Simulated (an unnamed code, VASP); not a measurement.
# SnPt in two plane-wave programs, part 2 of 2

Aim: how closely do two programs agree when they are given the same cell, functional and k mesh? The cell is generated by rule, not measured, and may not be a known phase. The cell is taken from a series of runs on this material, whose earlier steps may have relaxed, scaled, displaced or heated it; both programs get it as it stands.

VASP 6.6.1 and the unnamed code.

So far: The structure; VASP: zone-centre phonons, PBE.

**2. VASP: zone-centre phonons, PBE (continued)**

Level of this step: PBE; plane waves and PAW (Pt, Sn_d); invented cell (VASP).

Numbers of over 12 decimals in the logs are rounded to 6 here.

OUTCAR, selected parts (step 2):

```text
ion  position               nearest neighbor table
   1  0.000  0.500  0.450-   4 2.86   4 2.86   3 2.93   3 2.93   3 2.93   3 2.93   4 3.07   4 3.07
                             2 3.10   2 3.10
   2  0.000  1.000  0.050-   3 2.86   3 2.86   4 2.93   4 2.93   4 2.93   4 2.93   3 3.07   3 3.07
                             1 3.10   1 3.10
   3  0.500  0.000  0.525-   2 2.86   2 2.86   1 2.93   1 2.93   1 2.93   1 2.93   2 3.07   2 3.07
                             4 3.26   4 3.26   4 3.61   4 3.61
   4  0.500  0.500  0.975-   1 2.86   1 2.86   2 2.93   2 2.93   2 2.93   2 2.93   1 3.07   1 3.07
                             3 3.26   3 3.26   3 3.61   3 3.61

  LATTYP: Found a simple monoclinic cell.
 ALAT       =     4.7801068354
 B/A-ratio  =     0.6912140903
 C/A-ratio  =     1.0303821461
 COS(beta)  =    -0.0000300709

 Subroutine GETGRP returns: Found  4 space group operations
 (whereof  2 operations were pure point group operations)

The static configuration has the point symmetry C_1h.
 The point group associated with its full space group is C_2h.

 Found    238 irreducible k-points:

   k-points           NKPTS =    238   k-points in BZ     NKDIM =    238   number of bands    NBANDS=     30

   dimension x,y,z NGX =    24 NGY =   36 NGZ =   36
   dimension x,y,z NGXF=    48 NGYF=   72 NGZF=   72

   ENCUT  =  500.0 eV  36.75 Ry    6.06 a.u.   6.02  8.72  8.98*2*pi/ulx,y,z

   NELECT =      48.0000    total number of electrons

 k-points in reciprocal lattice and weights: Automatic mesh
   0.00000000  0.00000000  0.00000000       0.001
   0.08333333  0.00000000  0.00000000       0.003
   0.16666667  0.00000000  0.00000000       0.003
   0.25000000  0.00000000  0.00000000       0.003
   0.33333333  0.00000000  0.00000000       0.003
   0.41666667  0.00000000  0.00000000       0.003
   0.50000000  0.00000000  0.00000000       0.001
   0.00000000  0.12500000  0.00000000       0.003
   0.08333333  0.12500000  0.00000000       0.005
[...]
0.41666667  0.50000000  0.12500000       0.005
[...]
average (electrostatic) potential at core
       1 -63.5492       2 -63.5492       3 -96.9472       4 -96.9472

  Total       -0.0381697     -0.0347411     -0.0356811      0.0000000     -0.0005189      0.0000000
  in kB       -0.7861512     -0.7155336     -0.7348952      0.0000000     -0.0106878      0.0000000
  external PRESSURE =      -0.7455266 kB  Pullay stress =       0.0000000 kB

  energy-cutoff  :      500.00
  volume of cell :       77.79
      direct lattice vectors                 reciprocal lattice vectors
    -3.304077198  0.000000000  0.000000000    -0.302656367  0.000000000  0.000000000
     0.000000000 -3.379994377 -3.380097539     0.000000000 -0.147929174 -0.147924792
     0.000000000 -3.482687427  3.482790589     0.000000000 -0.143567356  0.143562974

 POSITION                                       TOTAL-FORCE (eV/Angst)
 -----------------------------------------------------------------------------------
      0.00000     -3.25865     -0.12142         0.000000     -0.000286      0.000436
      0.00000     -3.55268     -3.20733         0.000000      0.000286     -0.000436
     -1.65204     -1.82718      1.82721         0.000000     -0.001180      0.001141
     -1.65204     -5.08685      1.70693         0.000000      0.001180     -0.001141
 -----------------------------------------------------------------------------------
    total drift:                               -0.000000      0.000000     -0.000000

 Eigenvectors and eigenvalues of the dynamical matrix
 ----------------------------------------------------

   1 f  =    3.905602 THz    24.539621 2PiTHz  130.276857 cm-1    16.152264 meV
             X         Y         Z           dx          dy          dz
      0.000000 -3.258654 -0.121424    -0.000000    0.204693    0.207579
      0.000000 -3.552681 -3.207327    -0.000000   -0.204693   -0.207579
     -1.652039 -1.827176  1.827205     0.000000   -0.459726   -0.451292
     -1.652039 -5.086852  1.706932     0.000000    0.459726    0.451292

   2 f  =    3.859460 THz    24.249701 2PiTHz  128.737721 cm-1    15.961436 meV
             X         Y         Z           dx          dy          dz
      0.000000 -3.258654 -0.121424    -0.000000   -0.170424    0.166659
      0.000000 -3.552681 -3.207327    -0.000000    0.170424   -0.166659
     -1.652039 -1.827176  1.827205     0.000000   -0.466677    0.474756
     -1.652039 -5.086852  1.706932     0.000000    0.466677   -0.474756

   3 f  =    2.341435 THz    14.711668 2PiTHz   78.101853 cm-1     9.683391 meV
             X         Y         Z           dx          dy          dz
      0.000000 -3.258654 -0.121424    -0.000000    0.308064   -0.307759
      0.000000 -3.552681 -3.207327    -0.000000    0.308064   -0.307759
     -1.652039 -1.827176  1.827205     0.000000   -0.393656    0.394228
     -1.652039 -5.086852  1.706932     0.000000   -0.393656    0.394228

   4 f  =    2.172353 THz    13.649297 2PiTHz   72.461901 cm-1     8.984127 meV
             X         Y         Z           dx          dy          dz
      0.000000 -3.258654 -0.121424    -0.000000   -0.307392   -0.307298
      0.000000 -3.552681 -3.207327    -0.000000   -0.307392   -0.307298
     -1.652039 -1.827176  1.827205     0.000000    0.394515    0.394254
     -1.652039 -5.086852  1.706932     0.000000    0.394515    0.394254

   5 f  =    2.143922 THz    13.470661 2PiTHz   71.513548 cm-1     8.866546 meV
             X         Y         Z           dx          dy          dz
      0.000000 -3.258654 -0.121424     0.438436   -0.000000   -0.000000
      0.000000 -3.552681 -3.207327     0.438436   -0.000000   -0.000000
     -1.652039 -1.827176  1.827205    -0.554774    0.000000    0.000000
     -1.652039 -5.086852  1.706932    -0.554774    0.000000    0.000000

   6 f  =    1.490107 THz     9.362616 2PiTHz   49.704605 cm-1     6.162583 meV
             X         Y         Z           dx          dy          dz
      0.000000 -3.258654 -0.121424     0.000000   -0.466428    0.475002
      0.000000 -3.552681 -3.207327    -0.000000    0.466428   -0.475002
     -1.652039 -1.827176  1.827205    -0.000000    0.170411   -0.166669
     -1.652039 -5.086852  1.706932     0.000000   -0.170411    0.166669

   7 f  =    1.452147 THz     9.124108 2PiTHz   48.438408 cm-1     6.005595 meV
             X         Y         Z           dx          dy          dz
      0.000000 -3.258654 -0.121424    -0.001708    0.000000   -0.000000
      0.000000 -3.552681 -3.207327     0.001708   -0.000000    0.000000
     -1.652039 -1.827176  1.827205    -0.707105   -0.000000    0.000000
     -1.652039 -5.086852  1.706932     0.707105    0.000000   -0.000000

   8 f  =    1.389111 THz     8.728040 2PiTHz   46.335748 cm-1     5.744898 meV
             X         Y         Z           dx          dy          dz
      0.000000 -3.258654 -0.121424    -0.000000   -0.459893   -0.451120
      0.000000 -3.552681 -3.207327    -0.000000    0.459893    0.451120
     -1.652039 -1.827176  1.827205    -0.000000   -0.204512   -0.207759
     -1.652039 -5.086852  1.706932     0.000000    0.204512    0.207759

   9 f  =    0.540000 THz     3.392922 2PiTHz   18.012473 cm-1     2.233261 meV
             X         Y         Z           dx          dy          dz
      0.000000 -3.258654 -0.121424     0.707105   -0.000000   -0.000000
      0.000000 -3.552681 -3.207327    -0.707105   -0.000000    0.000000
     -1.652039 -1.827176  1.827205    -0.001708   -0.000000    0.000000
     -1.652039 -5.086852  1.706932     0.001708   -0.000000   -0.000000

  10 f/i=    0.000758 THz     0.004765 2PiTHz    0.025294 cm-1     0.003136 meV
             X         Y         Z           dx          dy          dz
      0.000000 -3.258654 -0.121424    -0.000000    0.082920    0.551428
      0.000000 -3.552681 -3.207327    -0.000000    0.082920    0.551428
     -1.652039 -1.827176  1.827205    -0.000000    0.064414    0.430002
     -1.652039 -5.086852  1.706932    -0.000000    0.064414    0.430002

  11 f/i=    0.002736 THz     0.017189 2PiTHz    0.091255 cm-1     0.011314 meV
             X         Y         Z           dx          dy          dz
      0.000000 -3.258654 -0.121424     0.000000   -0.551118    0.082335
      0.000000 -3.552681 -3.207327     0.000000   -0.551118    0.082335
     -1.652039 -1.827176  1.827205     0.000000   -0.430399    0.065164
     -1.652039 -5.086852  1.706932     0.000000   -0.430399    0.065164

  12 f/i=    0.013554 THz     0.085161 2PiTHz    0.452105 cm-1     0.056054 meV
             X         Y         Z           dx          dy          dz
      0.000000 -3.258654 -0.121424     0.554774    0.000000    0.000000
      0.000000 -3.552681 -3.207327     0.554774    0.000000    0.000000
     -1.652039 -1.827176  1.827205     0.438436    0.000000    0.000000
     -1.652039 -5.086852  1.706932     0.438436    0.000000    0.000000

 ELASTIC MODULI CONTR FROM IONIC RELAXATION (kBar)
 Direction    XX          YY          ZZ          XY          YZ          ZX
 --------------------------------------------------------------------------------
 XX        -143.7200   -133.9952   -137.0200     -0.0000     57.1931      0.0000
 YY        -133.9952   -165.2706   -146.7526     -0.0000     42.9360      0.0000
 ZZ        -137.0200   -146.7526   -172.4853     -0.0000     46.3349      0.0000
 XY          -0.0000     -0.0000     -0.0000  -1263.2300      0.0000   1457.1250
 YZ          57.1931     42.9360     46.3349      0.0000    -25.8553     -0.0000
 ZX           0.0000      0.0000      0.0000   1457.1250     -0.0000  -1694.2250
 --------------------------------------------------------------------------------
```

**3. The unnamed code: zone-centre phonons, PBE**

The unnamed code runs on its default PAW (the set named soft_2) files.

The same cell, functional, mesh and smearing now go to the unnamed code, which takes its cutoff from its data sets.

Input file input.yaml:

```yaml
crystal:
  lattice:
    - [-3.3040771976, 0.0, 0.0]
    - [0.0, -3.3799943767, -3.3800975387]
    - [0.0, -3.4826874269, 3.482790589]
  atoms:
    - { symbol: Pt, position: [0.0, 0.5000116902, 0.4504043196] }
    - { symbol: Pt, position: [0.0, 0.9999883098, 1.0495956804] }
    - { symbol: Sn, position: [0.5, 3.7205e-06, 0.5246418939] }
    - { symbol: Sn, position: [0.5, 0.4999962795, -0.0246418939] }
kpoints:
  mp_grid: { grid: [12, 8, 8] }
hamiltonian:
  xc: pbe
scf:
  occupations: { method: methfessel_paxton, width: 0.15 }
output:
  eigenvalues: true
phonons:
  method: dfpt
```

Started as:

```bash
dft run input.yaml --threads 4 --pin off --max-ram 7168MiB --backend cpu --events-out ev --progress --plain --runs-dir out
```

The log of the run:

```text
zone centre: on kpoints.mp_grid the ground state, and the responses unless they are solved on pairs of k-points, stand on 238 of the mesh's 768 k-points, reduced under 2 symmetry operations, with k and −k counted as one. Each operation leaves every solved displacement unchanged or reverses it
Engine: dft, x86_64-unknown-linux-gnu
Pseudopotentials: kind: paw
Pseudopotential: Pt, paw, valence charge 18, recommended cutoff 420 eV (normal), Pt.paw
Pseudopotential: Sn, paw, valence charge 14, recommended cutoff 420 eV (normal), Sn.paw
Functional definition: PBE
  parameter kappa = 0.804
  parameter beta = 0.066725
  exchange = pbe_x(kappa = kappa, mu = beta*pi^2/3)
  correlation = pbe_c(beta = beta)
Crystal: 4 atoms, lattice volume = 77.790 Å³
Basis set: ecut = 420 eV, 1521 PW (Γ), exchange–correlation on 48×64×72 points (8 copies of the dense FFT grid, shifted against one another)
Bands: 39, of which v1, the nominal top of the filled ones, is band 32 counted from 1 (31 counted from 0)
Symmetry: 4 space group operations
k-points: 238 of 768 (irreducible under 2 space group operations, time reversal used)
Non-local potential: Pt, projectors of the file, l = 0: 3, l = 1: 2, l = 2: 2, l = 3: 1
Non-local potential: Sn, projectors of the file, l = 0: 2, l = 1: 2, l = 2: 2, l = 3: 2
PAW form: soft (Blöchl's): semilocal exchange-correlation on the pseudo side does not see the compensation charge
PAW one-centre angular grid: Pt, 590 points (default); XC on 64 Gauss nodes
PAW one-centre angular grid: Sn, 590 points (default); XC on 64 Gauss nodes
Initial density: superposition of atomic densities (neutral atoms: chi_scale 0, normalization atom), corrected by the library's trained network
Initial wavefunctions: pseudopotential atomic-orbital guess
Functional: x = pbe(κ = 0.804, μ = 0.219515), c = pbe(β = 0.066725)
SCF iter   1: F=—  HF=-37095.341788 eV  |F-HF|=—  |Δ(HF+E_count)|=         —  Δρ=2.98e-3  dr2=4.48e-3  ethr=1.77e-3  ⟨swp⟩=6.7  Hψ=37092  notcnv=0  defer=1
preconditioner: auto → Kerker (q_TF=auto, 2.641 Å⁻¹)  [metal: Δε(μ)=0.009 eV  Ē_g=15.312 eV  σ=0.150 eV  W_gap=0.05  n_scr=30 (ndim 8)  ℏωp=29.2 eV  f_vac=0.000  D(μ)=1.60/eV (n_scr^D=10)]
SCF iter   2: F=—  HF=-37095.342194 eV  |F-HF|=—  |Δ(HF+E_count)|=   4.06e-4  S|Δr|=    0.00e0  Δρ=1.82e-3  dr2=1.70e-3  ethr=7.00e-6  ⟨swp⟩=2.6  Hψ=16578  notcnv=0  defer=1
SCF iter   3: F=—  HF=-37095.342355 eV  |F-HF|=—  |Δ(HF+E_count)|=   1.61e-4  S|Δr|=    0.00e0  Δρ=3.17e-4  dr2=9.79e-5  ethr=2.65e-6  ⟨swp⟩=2.4  Hψ=12892  notcnv=0  defer=1
SCF iter   4: F=—  HF=-37095.342334 eV  |F-HF|=—  |Δ(HF+E_count)|=   2.11e-5  S|Δr|=    0.00e0  Δρ=1.16e-4  dr2=1.09e-5  ethr=1.53e-7  ⟨swp⟩=2.6  Hψ=14128  notcnv=0  defer=1
SCF iter   5: F=—  HF=-37095.342333 eV  |F-HF|=—  |Δ(HF+E_count)|=   1.11e-6  S|Δr|=    0.00e0  Δρ=2.03e-5  dr2=3.09e-7  ethr=1.70e-8  ⟨swp⟩=2.2  Hψ=13077  notcnv=0  defer=1
SCF iter   6: F=—  HF=-37095.342334 eV  |F-HF|=—  |Δ(HF+E_count)|=   9.25e-7  S|Δr|=    0.00e0  Δρ=5.06e-6  dr2=1.86e-8  ethr=4.83e-10  ⟨swp⟩=2.0  Hψ=14481  notcnv=0  defer=1
SCF iter   7: F=—  HF=-37095.342334 eV  |F-HF|=—  |Δ(HF+E_count)|=  4.95e-10  S|Δr|=    0.00e0  Δρ=1.44e-6  dr2=2.79e-9  ethr=2.91e-11  ⟨swp⟩=2.0  Hψ=14530  notcnv=0  defer=1
SCF iter   8: F=—  HF=-37095.342334 eV  |F-HF|=—  |Δ(HF+E_count)|=  6.55e-10  S|Δr|=    0.00e0  Δρ=4.54e-7  dr2=2.27e-10  ethr=4.35e-12  ⟨swp⟩=2.0  Hψ=14162  notcnv=0  defer=1
SCF iter   9: F=—  HF=-37095.342334 eV  |F-HF|=—  |Δ(HF+E_count)|=  1.46e-11  S|Δr|=    0.00e0  Δρ=1.15e-7  dr2=1.34e-11  ethr=1.00e-12  ⟨swp⟩=1.2  Hψ=9764  notcnv=0  defer=1
SCF iter  10: F=-37095.342334 eV  HF=-37095.342334 eV  |F-HF|=1.46e-11  |Δ(HF+E_count)|=  2.18e-11  S|Δr|=    0.00e0  Δρ=3.55e-8  dr2=8.93e-13  ethr=1.00e-12  ⟨swp⟩=9.4  Hψ=45264  notcnv=0
SCF 1 converged in 10 iterations: F = -37095.342334 eV  dr2 = 8.93e-13
  greatest PAW one-centre occupation: 1.000 electrons in one spin orbital (limit 2), on the Pt atom at site 1 (counted from 0), in its partial waves of l = 0
DFPT response loops at Γ: preconditioner auto → Kerker (q_TF=auto, 2.641 Å⁻¹) (partly filled bands, converged f_vac=0.000); β = 1.00, the filter's whole step (`scf.mixing.beta` (0.50) is not read by the response loops under this deck's `scf.mixing.preconditioner`; to damp them name `kerker` or `kerker_dos`, under which they read `scf.mixing.beta`, and type it under 1.00, their step now; both keys bind the ground state too); Broyden in place of MSR1
SCF converged after 10 iterations
Stability not checked: this state was not tested for a lower state beside it, because cold or Methfessel-Paxton smearing, or corrected tetrahedra, fill the levels in a way that the test cannot read (fill_not_monotonic; see scf.lower_state_search)
Free energy (F): -37095.342334 eV
Harris-Foulkes:  -37095.342334 eV  (|F-HF|=1.46e-11)
Internal energy: -37095.342414 eV  (E = F + TS)
E sigma→0 (E₀):  -37095.342354 eV
Entropy (-TS):   0.000080 eV (0.020 meV/atom)
Fermi energy:    16.935395 eV
--- Per-component energies (eV) ---
  E_band       = -478.616656
  E_kinetic    = 1653.315653
  E_local      = -4924.654624  (includes V_loc(G=0)·N_el)
  E_nonlocal   = 338.024211
  E_hartree    = 2273.666837
  E_xc         = -1289.033207
  E_vxc        = -798.410668  (∫ρ·V_xc dr)
  E_paw        = -27184.942060  (= ΣΔE_a)
  E_vpaw       = -1294.225277  (= ΣTr[D̂ρ^β])
  E_aug_tail   = 0.000391  (compensation charges beyond the density's cutoff)
  E_ewald      = -7961.719614
  E_smearing   = 0.000080  (= −TS)
  E_closure    = -0.000000  (closes the sum)
  Σ components = -37095.342334   (vs F -37095.342334, Δ=0.00e0)
--- Band table (eV; the first three rows and the last of 238) ---
  k-point 0: bands = [... 28 lower, 14.8332, 14.9765, 14.9969, 16.5691, 17.0345, 19.1740, 19.3910, 19.6307, ... 3 higher]
  k-point 1: bands = [... 28 lower, 14.7806, 14.8197, 15.1457, 16.9329, 17.2571, 18.6519, 19.1778, 19.8600, ... 3 higher]
  k-point 2: bands = [... 28 lower, 14.4536, 14.7851, 15.5180, 16.7230, 18.0981, 18.6574, 18.8082, 20.4777, ... 3 higher]
  k-point 237: bands = [... 28 lower, 14.3791, 14.3793, 15.6006, 15.6007, 16.9125, 16.9127, 17.3833, 17.3835, ... 3 higher]
--- Phonons (Γ-DFPT): 6 representative perturbations + reference, on 238 of 768 k-points (Σ response iterations 18) ---
  k mesh reduced under 2 symmetry operations, with k and −k counted as one. Each operation leaves every solved displacement unchanged or reverses it
  ASR residual: 7.022e-5 → 0.000e0 eV/Å²; symmetrization residual: 5.637e-5 eV/Å²
  ASR residual per site (eV/Å²): 7.02e-5 7.02e-5 4.46e-5 4.46e-5
  Γ frequencies (cm⁻¹): 0.00 0.00 0.00 17.82 46.37 49.51 49.70 71.68 72.08 77.68 128.44 129.31
  non-analytic LO–TO correction: not included (Born effective charges unavailable; polar crystals: no LO–TO splitting at Γ)
```

The job ended after 2.2 min (4 threads of Intel Xeon Platinum 8259CL at 2.50GHz (Skylake/Cascade Lake), shared host).

**4. Differences**

Known differences besides the potentials themselves: the data sets hold 64 valence electrons in the unnamed code (on its default PAW (the set named soft_2) files) and 48 in VASP; the cutoff is 420 eV in the unnamed code and 500 eV in VASP. Total energies have different zeros and are not compared.

Compared:

```csv
quantity,unnamed code,VASP,difference
optical mode 1 (cm⁻¹),17.8,18.0,-0.2
optical mode 2 (cm⁻¹),46.4,46.3,0.0
optical mode 3 (cm⁻¹),49.5,48.4,+1.1
optical mode 4 (cm⁻¹),49.7,49.7,0.0
optical mode 5 (cm⁻¹),71.7,71.5,+0.23 %
optical mode 6 (cm⁻¹),72.1,72.5,-0.53 %
optical mode 7 (cm⁻¹),77.7,78.1,-0.54 %
optical mode 8 (cm⁻¹),128.4,128.7,-0.23 %
optical mode 9 (cm⁻¹),129.3,130.3,-0.74 %
```

Modes are paired by rising frequency, not by their patterns, so a pair may set unlike modes beside each other; they are those without the splitting of longitudinal modes.

**5. Results**

| Quantity | Value |
| --- | --- |
| r.m.s. difference of the optical zone-centre modes, each program's sorted by frequency (zone-centre phonons, PBE) | 0.53 cm⁻¹ |
| difference in optical mode 9 (zone-centre phonons, PBE) | -0.7 % |

The r.m.s. difference of the optical zone-centre modes, each program's sorted by frequency is 0.53 cm⁻¹ (zone-centre phonons, PBE). The data sets hold unlike numbers of valence electrons (64 in the unnamed code and 48 in VASP), so part of the differences may come from the potentials. Among the rows given in per cent, the largest difference of the zone-centre phonons, PBE pair is in optical mode 9, -0.7 %. Such differences can come from data sets, numerical settings and the points named under the comparisons, not from the functional's error against experiment.

[Lines on the potential files, build, host, timing and source positions are cut from VASP's logs without a mark.]

[Logs are printed without paths, hosts, clocks, repeated set-up lines and the standing remarks that a program may print on its own settings, such as how far it seeks lower states.]

[Hosts, paths, dates, database ids (printed as entryN), source tags and the programs' standing remarks are cut or masked in the printed files.]

[VASP runs that did not converge can be left out without a line of their own.]
